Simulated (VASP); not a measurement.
# Na3SeBr (Pm-3m) in VASP: further runs

Runs on Na3SeBr. Level: PBEsol. Tasks: relaxation of cell and atoms.

Program: VASP 6.6.1. These are calculated values, not measurements. Logs are shortened: lines on timing, memory, paths and dates and some standing lists are left out, and cuts for length are marked.

## 1. The cell of the first run

Symmetry: Pm-3m, No. 221, cubic system. Conventional cell: a = 5.150 Å, b = 5.150 Å, c = 5.150 Å, α = 90.00°, β = 90.00°, γ = 90.00°. Within 4.8 Å of Br (site symmetry m-3m) lie 12 Na at 3.64 Å and 8 Se at 4.46 Å. Se (site symmetry m-3m) has 6 Na at 2.58 Å within 3.4 Å. Within 3.4 Å of Na (site symmetry 4/mmm) lie 2 Se at 2.58 Å.

## 2. Relaxation of cell and atoms, PBEsol

The input, INCAR:

```
  PREC = Accurate
  ENCUT = 500
  EDIFF = 1E-7
  ISMEAR = 0
  SIGMA = 0.02
  LREAL = F
  LASPH = T
  NELM = 120
  ALGO = Normal
  ISIF = 3
  LWAVE = F
  LCHARG = F
  GGA = PS
  IBRION = 2
  NSW = 60
  EDIFFG = -0.01
  GGA_COMPAT = F
  NELMIN = 4
```

The input, KPOINTS:

```
Automatic mesh
0
Gamma
  3 3 3
```

The input, POSCAR:

```
Na3SeBr
1.0
    5.1500000000      0.0000000000      0.0000000000
    0.0000000000      5.1500000000      0.0000000000
    0.0000000000      0.0000000000      5.1500000000
Br Se Na
1 1 3
Direct
    0.0000000000      0.0000000000      0.0000000000
    0.5000000000      0.5000000000      0.5000000000
    0.5000000000      0.5000000000      0.0000000000
    0.0000000000      0.5000000000      0.5000000000
    0.5000000000      0.0000000000      0.5000000000
```

Potentials or basis: VASP PAW PBE potentials, release 64 (Br, Se, Na_pv).

Started as:

```
cat potpaw_PBE.64/Br/POTCAR potpaw_PBE.64/Se/POTCAR potpaw_PBE.64/Na_pv/POTCAR > POTCAR
mpirun -np 1 vasp_std > vasp.out
```

OUTCAR:

```text
PREC = Accurate
   ENCUT = 500
   EDIFF = 1E-7
   ISMEAR = 0
   LREAL = F
   LASPH = T
   NELM = 120
   ISIF = 3
   GGA = PS
   IBRION = 2
   NSW = 60
   EDIFFG = -0.01
   NELMIN = 4

 ion  position               nearest neighbor table
   1  0.000  0.000  0.000-
   2  0.500  0.500  0.500-   3 2.58   4 2.58   5 2.58   3 2.58   5 2.58   4 2.58
   3  0.500  0.500  0.000-   2 2.58   2 2.58
   4  0.000  0.500  0.500-   2 2.58   2 2.58
   5  0.500  0.000  0.500-   2 2.58   2 2.58

  LATTYP: Found a simple cubic cell.
 ALAT       =     5.1500000000

  Lattice vectors:

 A1 = (   5.1500000000,   0.0000000000,   0.0000000000)
 A2 = (   0.0000000000,   5.1500000000,   0.0000000000)
 A3 = (   0.0000000000,   0.0000000000,   5.1500000000)

Analysis of symmetry for initial positions (statically):
=====================================================================
 Subroutine PRICEL returns:
 Original cell was already a primitive cell.

 Routine SETGRP: Setting up the symmetry group for a
 simple cubic supercell.

 Subroutine GETGRP returns: Found 48 space group operations
 (whereof 48 operations were pure point group operations)
 out of a pool of 48 trial point group operations.

The static configuration has the point symmetry O_h .

Analysis of symmetry for dynamics (positions and initial velocities):
=====================================================================
 Subroutine PRICEL returns:
 Original cell was already a primitive cell.

 Routine SETGRP: Setting up the symmetry group for a
 simple cubic supercell.

 Subroutine GETGRP returns: Found 48 space group operations
 (whereof 48 operations were pure point group operations)
 out of a pool of 48 trial point group operations.

The dynamic configuration has the point symmetry O_h .

 Subroutine INISYM returns: Found 48 space group operations
 (whereof 48 operations are pure point group operations),
 and found     1 'primitive' translations

----------------------------------------------------------------------------------------

                                     Primitive cell

  volume of cell :     136.5909

  direct lattice vectors                    reciprocal lattice vectors
     5.150000000  0.000000000  0.000000000     0.194174757  0.000000000  0.000000000
     0.000000000  5.150000000  0.000000000     0.000000000  0.194174757  0.000000000
     0.000000000  0.000000000  5.150000000     0.000000000  0.000000000  0.194174757

  length of vectors
     5.150000000  5.150000000  5.150000000     0.194174757  0.194174757  0.194174757

  position of ions in fractional coordinates (direct lattice)
     0.000000000  0.000000000  0.000000000
     0.500000000  0.500000000  0.500000000
     0.500000000  0.500000000  0.000000000
     0.000000000  0.500000000  0.500000000
     0.500000000  0.000000000  0.500000000

  ion indices of the primitive-cell ions
   primitive index   ion index
                 1           1
                 2           2
                 3           3
                 4           4
                 5           5

----------------------------------------------------------------------------------------

 KPOINTS: Automatic mesh

Automatic generation of k-mesh.
 Grid dimensions read from file:
 generate k-points for:    3    3    3

 Generating k-lattice:

  Cartesian coordinates                     Fractional coordinates (reciprocal lattice)
     0.064724919  0.000000000  0.000000000     0.333333333  0.000000000  0.000000000
     0.000000000  0.064724919  0.000000000     0.000000000  0.333333333  0.000000000
     0.000000000  0.000000000  0.064724919     0.000000000  0.000000000  0.333333333

  Length of vectors
     0.064724919  0.064724919  0.064724919

  Shift w.r.t. Gamma in fractional coordinates (k-lattice)
     0.000000000  0.000000000  0.000000000

 Subroutine IBZKPT returns following result:
 ===========================================

 Found      4 irreducible k-points:

 Following reciprocal coordinates:
            Coordinates               Weight
  0.000000  0.000000  0.000000      1.000000
  0.333333  0.000000  0.000000      6.000000
  0.333333  0.333333  0.000000     12.000000
  0.333333  0.333333  0.333333      8.000000
   k-points           NKPTS =      4   k-points in BZ     NKDIM =      4   number of bands    NBANDS=     21
   number of dos      NEDOS =    301   number of ions     NIONS =      5
   total plane-waves  NPLWV =  64000
   dimension x,y,z NGX =    40 NGY =   40 NGZ =   40
   dimension x,y,z NGXF=    80 NGYF=   80 NGZF=   80
   ions per type =               1   1   3
   NGX,Y,Z   is equivalent  to a cutoff of  12.91, 12.91, 12.91 a.u.
   NGXF,Y,Z  is equivalent  to a cutoff of  25.82, 25.82, 25.82 a.u.
 SYSTEM =  unknown system
   PREC   = accura    normal or accurate (medium, high low for compatibility)
   ISTART =      0    job   : 0-new  1-cont  2-samecut
   ICHARG =      2    charge: 1-file 2-atom 10-const
   ISPIN  =      1    spin polarized calculation?
   LNONCOLLINEAR =      F non collinear calculations
   LSORBIT =      F    spin-orbit coupling
   LASPH  =      T    aspherical Exc in radial PAW
   ENCUT  =  500.0 eV  36.75 Ry    6.06 a.u.   9.39  9.39  9.39*2*pi/ulx,y,z
   NELM   =    120;   NELMIN=  4; NELMDL= -5     # of ELM steps
   EDIFF  = 0.1E-06   stopping-criterion for ELM
   LREAL  =      F    real-space projection
   EDIFFG = -.1E-01   stopping-criterion for IOM
   NSW    =     60    number of steps for IOM
   IBRION =      2    ionic relax: 0-MD 1-quasi-New 2-CG
   NFREE  =      1    steps in history (QN), initial steepest desc. (CG)
   ISIF   =      3    stress and relaxation
   ISYM   =      2    0-nonsym 1-usesym 2-fastsym
   POTIM  = 0.5000    time-step for ionic-motion
   TEBEG  =    0.0;   TEEND  =   0.0 temperature during run
   PSTRESS=    0.0 pullay stress
   NELECT =      34.0000    total number of electrons
   NUPDOWN=      -1.0000    fix difference up-down
   EMIN   =  10.00;   EMAX   =-10.00  energy-range for DOS
   EFERMI =   0.00;   METHOD = LEGACY
   ISMEAR =     0;   SIGMA  =   0.02  broadening in eV -4-tet -1-fermi 0-gaus
   EFERMI_NEDOS =   21; number of points for ismear=-14 and -15
   IALGO  =     38    algorithm
   IMIX   =      4    mixing-type and parameters
     AMIX     =   0.40;   BMIX     =  1.00
     AMIX_MAG =   1.60;   BMIX_MAG =  1.00
  volume/ion in A,a.u.               =      27.32       184.35
  Fermi-wavevector in a.u.,A,eV,Ry     =   1.029818  1.946074 14.429327  1.060526
  Thomas-Fermi vector in A             =   2.163885
   LORBIT       =      0    0 simple, 1 ext, 2 COOP (PROOUT), +10 PAW based schemes
   GGA     = PS    functional components
   LHFCALC =     F    Hartree Fock is set to
   AEXX    =    0.0000 exact exchange contribution
   IVDW    =     0    specifies the selected vdW correction
   LEPSILON=     F    determine dielectric tensor
   LRPA    =     F    only Hartree local field effects (RPA)
 conjugate gradient relaxation of ions
 non-spin polarized calculation
 Gauss-broadening in eV      SIGMA  =   0.02
  energy-cutoff  :      500.00
  volume of cell :      136.59
 maximum number of plane-waves:      3499
 NGX is ok and might be reduce to    40
   NGX = 19   NGY = 19   NGZ = 19

--------------------------------------- Ionic step        1  -------------------------------------------

 number of electron      34.0000059 magnetization

 Free energy of the ion-electron system (eV)
  ---------------------------------------------------
  ext. energy  EPLUGINS =         0.00000000
  ---------------------------------------------------
  free energy    TOTEN  =       -15.11878992 eV

  energy without entropy =      -15.11878992  energy(sigma->0) =      -15.11878992

------------------------ aborting loop because EDIFF is reached ----------------------------------------

  FORCE on cell =-STRESS in cart. coord.  units (eV):
  Direction    XX          YY          ZZ          XY          YZ          ZX
  --------------------------------------------------------------------------------------
  -------------------------------------------------------------------------------------
  Total        2.8324726      2.8324726      2.8324726      0.0000000     -0.0000000      0.0000000
  in kB       33.2242064     33.2242064     33.2242064      0.0000000     -0.0000000      0.0000000
  external PRESSURE =      33.2242064 kB  Pullay stress =       0.0000000 kB

 VOLUME and BASIS-vectors are now :
 -----------------------------------------------------------------------------
  energy-cutoff  :      500.00
  volume of cell :      136.59
      direct lattice vectors                 reciprocal lattice vectors
     5.150000000  0.000000000  0.000000000     0.194174757  0.000000000  0.000000000
     0.000000000  5.150000000  0.000000000     0.000000000  0.194174757  0.000000000
     0.000000000  0.000000000  5.150000000     0.000000000  0.000000000  0.194174757
[... 79 lines left out ...]
 POSITION                                       TOTAL-FORCE (eV/Angst)
 -----------------------------------------------------------------------------------
      0.00000      0.00000      0.00000        -0.000000     -0.000000      0.000000
      2.71031      2.71031      2.71031        -0.000000     -0.000000      0.000000
      2.71031      2.71031      0.00000        -0.000000     -0.000000      0.000000
     -0.00000      2.71031      2.71031         0.000000      0.000000      0.000000
      2.71031     -0.00000      2.71031         0.000000      0.000000      0.000000
 -----------------------------------------------------------------------------------
    total drift:                               -0.000000      0.000000     -0.000000

  FREE ENERGIE OF THE ION-ELECTRON SYSTEM (eV)
  ---------------------------------------------------
  free  energy   TOTEN  =       -15.3002388425 eV

  energy  without entropy=      -15.3002388425  energy(sigma->0) =      -15.30023884

--------------------------------------- Ionic step        4  -------------------------------------------

 number of electron      33.9999934 magnetization

 Free energy of the ion-electron system (eV)
  ---------------------------------------------------
  ext. energy  EPLUGINS =         0.00000000
  ---------------------------------------------------
  free energy    TOTEN  =       -15.30272050 eV

  energy without entropy =      -15.30272050  energy(sigma->0) =      -15.30272050

 E-fermi :  -0.8959     XC(G=0):  -7.1587

 val. band max:       -1.0550708504   @ k =   0.0000   0.0000   0.0000
 cond. band min:       1.2620476550   @ k =   0.0000   0.0000   0.0000
 fundamental gap:      2.3171185054
 Fermi energy:        -0.8958769073

 k-point     1 :       0.0000    0.0000    0.0000
  band No.  band energies     occupation
      1     -23.3597      2.00000
      2     -23.3597      2.00000
      3     -23.3597      2.00000
      4     -23.3547      2.00000
      5     -23.3547      2.00000
      6     -23.3547      2.00000
[... 13 lines left out ...]
     20       3.9029      0.00000
     21       6.7303      0.00000
[... 92 lines left out ...]
 POSITION                                       TOTAL-FORCE (eV/Angst)
 -----------------------------------------------------------------------------------
      0.00000      0.00000      0.00000        -0.000000     -0.000000      0.000000
      2.69642      2.69642      2.69642        -0.000000     -0.000000      0.000000
      2.69642      2.69642      0.00000        -0.000000     -0.000000      0.000000
     -0.00000      2.69642      2.69642         0.000000      0.000000      0.000000
      2.69642     -0.00000      2.69642         0.000000      0.000000      0.000000
 -----------------------------------------------------------------------------------
    total drift:                               -0.000000      0.000000     -0.000000

  FREE ENERGIE OF THE ION-ELECTRON SYSTEM (eV)
  ---------------------------------------------------
  free  energy   TOTEN  =       -15.3027205011 eV

  energy  without entropy=      -15.3027205011  energy(sigma->0) =      -15.30272050

 reached required accuracy - stopping structural energy minimisation
```

It took 79 s on 1 thread of Intel Xeon 8259CL, shared host; peak memory 0.24 GiB.

Results:

* Free energy: -15.3027 eV
* Relaxed volume: 31.37 Å³/atom
* Relaxed cell: a = 5.393 Å, b = 5.393 Å, c = 5.393 Å, α = 90.00°, β = 90.00°, γ = 90.00°
* Space group after relaxing (to 0.1 Å): Pm-3m (No. 221)
* Energy gained by relaxing: 36.8 meV/atom
* Ionic steps: 4
* Pressure after relaxing: 0.0 GPa
* Band gap on the k mesh: 2.32 eV

The path:
| step | energy change (eV) | largest force (eV/Å) | pressure (GPa) | volume (Å³) |
| --- | --- | --- | --- | --- |
| 1 | 0.0000 | 0.0000 | 3.32 | 136.59 |
| 2 | -0.1551 | 0.0000 | 1.15 | 148.10 |
| 3 | -0.1814 | 0.0000 | -0.29 | 159.28 |
| 4 | -0.1839 | 0.0000 | -0.03 | 156.84 |

Final structure:
```xyz
5
Lattice="5.3928 0.0000 0.0000 0.0000 5.3928 0.0000 0.0000 0.0000 5.3928" Properties=species:S:1:pos:R:3 pbc="T T T"
Br    0.0000    0.0000    0.0000
Se    2.6964    2.6964    2.6964
Na    2.6964    2.6964    0.0000
Na    0.0000    2.6964    2.6964
Na    2.6964    0.0000    2.6964
```

Caveat: the PAW data sets were made with another functional, which shifts forces and pressure a little.

## 3. Relaxation of cell and atoms, PBEsol

This run uses another cell than the first one, of 31.30 Å³/atom.

The input, INCAR:

```
ALGO = Normal
EDIFF = 1E-7
EDIFFG = -0.01
ENCUT = 500
GGA = PS
GGA_COMPAT = False
IBRION = 2
ISIF = 3
ISMEAR = 0
LASPH = True
LCHARG = False
LREAL = False
LWAVE = False
NELM = 120
NELMIN = 4
NSW = 60
PREC = Accurate
SIGMA = 0.02
```

The input, KPOINTS:

```
k-points
0
Gamma
  3 3 3
```

Changes to POSCAR since step 2:

```diff
@@ -2,5 +2,5 @@
 1.0
-    5.1500000000      0.0000000000      0.0000000000
-    0.0000000000      5.1500000000      0.0000000000
-    0.0000000000      0.0000000000      5.1500000000
+    5.3888070342      0.0000000000      0.0000000000
+    0.0000000000      5.3888070342      0.0000000000
+    0.0000000000      0.0000000000      5.3888070342
 Br Se Na
```

Potentials or basis: VASP PAW PBE potentials, release 64 (Br, Se, Na_pv).

Started as:

```
cat potpaw_PBE.64/Br/POTCAR potpaw_PBE.64/Se/POTCAR potpaw_PBE.64/Na_pv/POTCAR > POTCAR
mpirun -np 1 vasp_std > vasp.out
```

Run time: 43 s. Hardware: 1 thread of Intel Xeon 8259CL, shared host; peak memory 0.24 GiB.

The run converged. Its results:

```yaml
Free_energy: -15.3099 eV
Relaxed_volume: 31.37 Å³/atom
Relaxed_cell: a = 5.393 Å, b = 5.393 Å, c = 5.393 Å, α = 90.00°, β = 90.00°, γ = 90.00°
Space_group_after_relaxing_to_0.1_Å: Pm-3m (No. 221)
Energy_gained_by_relaxing: 0.0 meV/atom
Ionic_steps: 2
Pressure_after_relaxing: 0.0 GPa
Band_gap_on_the_k_mesh: 2.32 eV
```

Step by step:
| step | energy change (eV) | largest force (eV/Å) | pressure (GPa) | volume (Å³) |
| --- | --- | --- | --- | --- |
| 1 | 0.0000 | 0.0000 | 0.08 | 156.49 |
| 2 | -0.0001 | 0.0000 | 0.03 | 156.84 |

Final structure:
```cif
data_structure
_symmetry_space_group_name_H-M 'P 1'
_symmetry_Int_Tables_number 1
_cell_length_a 5.3928
_cell_length_b 5.3928
_cell_length_c 5.3928
_cell_angle_alpha 90.000
_cell_angle_beta 90.000
_cell_angle_gamma 90.000
_cell_volume 156.84
loop_
_atom_site_label
_atom_site_type_symbol
_atom_site_fract_x
_atom_site_fract_y
_atom_site_fract_z
_atom_site_occupancy
Br1 Br 0.00000 0.00000 0.00000 1
Se1 Se 0.50000 0.50000 0.50000 1
Na1 Na 0.50000 0.50000 0.00000 1
Na2 Na 0.00000 0.50000 0.50000 1
Na3 Na 0.50000 0.00000 0.50000 1
```

Levels at points of the mesh, in eV from the valence-band top:
| k point | band 14 | band 15 | band 16 | band 17 | band 18 | band 19 | band 20 | band 21 |
| --- | --- | --- | --- | --- | --- | --- | --- | --- |
| (0.00, 0.00, 0.00) | -1.11 | 0.00 | 0.00 | 0.00 | 2.32 | 4.96 | 4.96 | 7.79 |

Caveat: the PAW data sets were made with another functional, which shifts forces and pressure a little.
